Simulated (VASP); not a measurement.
VASP runs on CsAu (space group Pm-3m) share one base input (PBEsol GGA, plane waves, VASP's PBE PAW potentials (set 64)) and change the settings named in each case.

KPOINTS:
```
Automatic mesh
0
Gamma
6 6 6
0 0 0
```

**POSCAR**
```
CsAu
4.183060
  1.0000000000   0.0000000000   0.0000000000
  0.0000000000   1.0000000000   0.0000000000
  0.0000000000   0.0000000000   1.0000000000
Cs Au
1 1
Cart
  0.0000000000   0.0000000000   0.0000000000
  0.5000000000   0.5000000000   0.5000000000
```

**INCAR**
```
SYSTEM = CsAu
PREC = Accurate
ENCUT = 300
EDIFF = 1E-6
NELM = 100
ALGO = Normal
LREAL = .FALSE.
LASPH = .TRUE.
ISMEAR = -1
SIGMA = 0.05
GGA = PS
LMAXMIX = 6
LWAVE = .FALSE.
LCHARG = .FALSE.
ISIF = 2
```

POTCAR, in this order: Cs_sv Au (PBE.64 set). Program: vasp_std.

```json
[
 {"change": "base run", "E(σ→0) (eV/atom)": "-2.6091", "pressure (GPa)": "-0.34"},
 {"change": "GGA removed, POTCAR Cs_sv Au (LDA.64 set)", "E(σ→0) (eV/atom)": "-2.8854", "pressure (GPa)": "-1.70"},
 {"change": "GGA_COMPAT = .FALSE., LNONCOLLINEAR = .TRUE., LSORBIT = .TRUE., MAGMOM = 0.0 0.0 0.0 0.0 0.0 0.0, program vasp_ncl", "E(σ→0) (eV/atom)": "-2.7862", "pressure (GPa)": "-0.44"},
 {"change": "KPOINTS 5×5×5 Γ-centred mesh", "E(σ→0) (eV/atom)": "-2.6121", "pressure (GPa)": "-0.39"}
]
```
 Energies of different potentials or functionals have different zeros.  Unless said otherwise, spin-orbit coupling is left out, though it shifts the bands of the heavy elements here. At 300 eV the pressure can carry a Pulay error.

Left out are runs that ran out of time, are held back, or changed the cell or the kind of run, fixed moments of cells without a moment, rows past the twelfth, gaps on odd meshes, pressures of charged cells and columns that move by less than the noise.

The structure comes from a computed database's CsAu entry (Pm-3m); how it stands against other phases isn't given here. The cell was not relaxed at this level, its lattice was scaled by up to 2.5 %.
